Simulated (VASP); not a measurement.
Calculation: PBEsol GGA, VASP's PBE PAW potentials (set 64) (plane waves; VASP).

VASP ran on this input.

**INCAR**
```
# general
SYSTEM  = Cs
PREC    = Accurate
ENCUT   = 400   # plane-wave cut-off (eV)
LREAL   = F
LASPH   = T   # aspherical one-centre terms

# electronic loop
EDIFF   = 1E-6   # SCF stop (eV)
NELM    = 100
ALGO    = Normal   # blocked Davidson
LMAXMIX = 4

# smearing
ISMEAR  = 1   # Methfessel-Paxton
SIGMA   = 0.1

# functional
GGA     = PS   # PBEsol

# ions
IBRION  = 2   # conjugate gradients
NSW     = 60
ISIF    = 3   # ions, shape and volume
EDIFFG  = -0.01   # ionic stop

# output
LWAVE   = F
LCHARG  = F
```

### KPOINTS
```
Automatic
0
Gamma
 7 7 7
```

### POSCAR
```
Cs
1
    4.9312902078    -0.0000000000     0.0000000000
    0.0000000000     4.9312902078     0.0000000000
   -0.0000000000    -0.0000000000     4.9312902078
Cs
1
Direct
  0.0000000000   0.0000000000   0.0000000000
```

POTCAR, in this order: Cs_sv (PBE.64 set). Program: vasp_std.

Output

File OSZICAR:
```
       N       E                     dE             d eps       ncg     rms          rms(c)
DAV:   1     0.514297597306E+02    0.51430E+02   -0.24689E+03   320   0.630E+02
DAV:   2     0.427197158679E+01   -0.47158E+02   -0.46537E+02   424   0.113E+02
DAV:   3    -0.781353510537E+00   -0.50533E+01   -0.50534E+01   328   0.461E+01
DAV:   4    -0.847929326928E+00   -0.66576E-01   -0.66576E-01   568   0.663E+00
DAV:   5    -0.848012838765E+00   -0.83512E-04   -0.83512E-04   408   0.143E-01    0.146E-01
DAV:   6    -0.846965337877E+00    0.10475E-02   -0.14111E-03   512   0.209E-01    0.103E-01
DAV:   7    -0.846408134281E+00    0.55720E-03   -0.45770E-03   408   0.390E-01    0.394E-02
DAV:   8    -0.846432629850E+00   -0.24496E-04   -0.13436E-04   448   0.926E-02    0.735E-03
DAV:   9    -0.846435532050E+00   -0.29022E-05   -0.50692E-06   512   0.136E-02    0.437E-03
DAV:  10    -0.846435211238E+00    0.32081E-06   -0.15068E-06   440   0.718E-03
   1 F= -.84643521E+00 E0= -.84686899E+00  d E =-.846435E+00
```

File OUTCAR:
```
------------------------ aborting loop because EDIFF is reached ----------------------------------------
  FORCE on cell =-STRESS in cart. coord.  units (eV):
  Direction    XX          YY          ZZ          XY          YZ          ZX
  --------------------------------------------------------------------------------------
  Total       -0.0019051     -0.0019051     -0.0019051      0.0000000      0.0000000      0.0000000
  in kB       -0.0254535     -0.0254535     -0.0254535      0.0000000      0.0000000      0.0000000
  external PRESSURE =      -0.0254535 kB  Pullay stress =       0.0000000 kB
  volume of cell :      119.92
      direct lattice vectors                 reciprocal lattice vectors
     4.931290208  0.000000000  0.000000000     0.202786686  0.000000000  0.000000000
     0.000000000  4.931290208  0.000000000     0.000000000  0.202786686  0.000000000
     0.000000000  0.000000000  4.931290208     0.000000000  0.000000000  0.202786686
 POSITION                                       TOTAL-FORCE (eV/Angst)
 -----------------------------------------------------------------------------------
      0.00000      0.00000      0.00000         0.000000      0.000000      0.000000
 -----------------------------------------------------------------------------------
    total drift:                                0.000000      0.000000      0.000000
  FREE ENERGIE OF THE ION-ELECTRON SYSTEM (eV)
  ---------------------------------------------------
  free  energy   TOTEN  =        -0.8464352112 eV

  energy  without entropy=       -0.8477365355  energy(sigma->0) =       -0.84686899

 reached required accuracy - stopping structural energy minimisation
```
(Selected blocks of OUTCAR.)

### OUTCAR
```
 val. band max:        0.2317968843   @ k =   0.4286   0.1429   0.1429

 cond. band min:       0.3648262199   @ k =   0.2857   0.2857   0.2857


 Fermi energy:         0.3195458502

 k-point     1 :       0.0000    0.0000    0.0000
  band No.  band energies     occupation
      1     -23.7129      2.00000
      2     -10.4125      2.00000
      3     -10.4125      2.00000
      4     -10.4125      2.00000
      5      -1.3435      2.00000
      6       1.6313     -0.00000
      7       1.6313     -0.00000
      8       4.6892      0.00000

 k-point     2 :       0.1429    0.0000    0.0000
  band No.  band energies     occupation
      1     -23.7114      2.00000
      2     -10.4497      2.00000
      3     -10.4094      2.00000
      4     -10.4094      2.00000
      5      -1.1735      2.00000
      6       1.6775     -0.00000
      7       1.6993     -0.00000
      8       4.1559      0.00000

 k-point     3 :       0.2857    0.0000    0.0000
  band No.  band energies     occupation
      1     -23.7079      2.00000
      2     -10.5310      2.00000
      3     -10.4023      2.00000
      4     -10.4023      2.00000
      5      -0.7110      2.00000
      6       1.5178     -0.00000
      7       1.8716     -0.00000
      8       3.5719      0.00000

 k-point     4 :       0.4286    0.0000    0.0000
  band No.  band energies     occupation
      1     -23.7052      2.00000
      2     -10.5941      2.00000
      3     -10.3966      2.00000
      4     -10.3966      2.00000
      5      -0.0940      2.00000
      6       0.9315     -0.00000
      7       2.0368     -0.00000
      8       3.2530      0.00000

 k-point     5 :       0.1429    0.1429    0.0000
  band No.  band energies     occupation
      1     -23.7099      2.00000
      2     -10.4479      2.00000
      3     -10.4445      2.00000
      4     -10.4063      2.00000
      5      -1.0056      2.00000
      6       1.7403     -0.00000
      7       1.7687     -0.00000
...
```

Unless said otherwise, spin-orbit coupling is left out, though it shifts the bands of the heavy elements here.

The structure was generated: Cs was put into the simple-cubic type (Pm-3m), which need not be its known phase. It was relaxed first. The start is the result of an earlier pass. This cell is a metal: the printed band maximum and minimum are mesh points of the same half-filled band on either side of the Fermi level, so the space between them comes from the coarse k-mesh and isn't a band gap.
